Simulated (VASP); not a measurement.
VASP runs on BaIrO₃ (space group Pm-3m) share one base input (PBEsol GGA, plane waves, VASP's PBE PAW potentials (set 64)) and change the settings named in each case.

### KPOINTS
```
Automatic mesh
0
G
7 7 7
```

INCAR:
```
# general
SYSTEM =BaIrO3
PREC   =Accurate
ENCUT  =400
LREAL  =.FALSE.
LASPH  =.TRUE.

# electronic loop
EDIFF  =1E-6
NELM   =100
ALGO   =Normal
LMAXMIX=6

# smearing
ISMEAR =0
SIGMA  =0.272

# functional
GGA    =PS

# ions
ISIF   =2

# output
LWAVE  =.FALSE.
LCHARG =.FALSE.
```

**POSCAR**
```
BaIrO3
1
    4.1009000000     0.0000000000     0.0000000000
    0.0000000000     4.1009000000     0.0000000000
    0.0000000000     0.0000000000     4.1009000000
Ir Ba O
1 1 3
Direct
  0.0000000000   0.0000000000   0.0000000000
  0.5000000000   0.5000000000   0.5000000000
  0.5000000000   0.0000000000   0.0000000000
  0.0000000000   0.5000000000   0.0000000000
  0.0000000000   0.0000000000   0.5000000000
```

POTCAR, in this order: Ir Ba_sv O (PBE.64 set). Program: vasp_std.

```json
[
 {"change": "base run", "E(σ→0) (eV/atom)": "-7.0365", "pressure (GPa)": "-12.92", "−TS (eV)": "-0.1833"},
 {"change": "GGA removed, POTCAR Ir Ba_sv O (LDA.64 set)", "E(σ→0) (eV/atom)": "-7.5000", "pressure (GPa)": "-16.98", "−TS (eV)": "-0.1842"},
 {"change": "GGA_COMPAT = .FALSE., LNONCOLLINEAR = .TRUE., LSORBIT = .TRUE., MAGMOM = 0.0 0.0 0.0 0.0 0.0 0.0 0.0 0.0 0.0 0.0 0.0 0.0 0.0 0.0 0.0, program vasp_ncl", "E(σ→0) (eV/atom)": "-7.2068", "pressure (GPa)": "-11.99", "−TS (eV)": "-0.1288"},
 {"change": "KPOINTS 6×6×6 Γ-centred mesh", "E(σ→0) (eV/atom)": "-7.0394", "pressure (GPa)": "…", "−TS (eV)": "…"}
]
```

Q: What belongs in the gaps?

A: 
- KPOINTS 6×6×6 Γ-centred mesh, pressure (GPa): -12.98
- KPOINTS 6×6×6 Γ-centred mesh, −TS (eV): -0.1761

Energies of different potentials or functionals have different zeros.  Unless said otherwise, spin-orbit coupling is left out, though it shifts the bands of the heavy elements here. At 400 eV the pressure can carry a Pulay error.

Left out are runs that ran out of time, are held back, or changed the cell or the kind of run, fixed moments of cells without a moment, rows past the twelfth, gaps on odd meshes, pressures of charged cells and columns that move by less than the noise.

The structure comes from a measured BaIrO3 entry of the Crystallography Open Database, whose conditions weren't checked. The cell was not relaxed at this level. BaIrO₃ at ambient pressure is normally a monoclinic, weakly ferromagnetic polytype, not this cubic perovskite. No magnetic state was tried here: the runs have no spin polarisation, or start from zero moments with spin-orbit coupling.
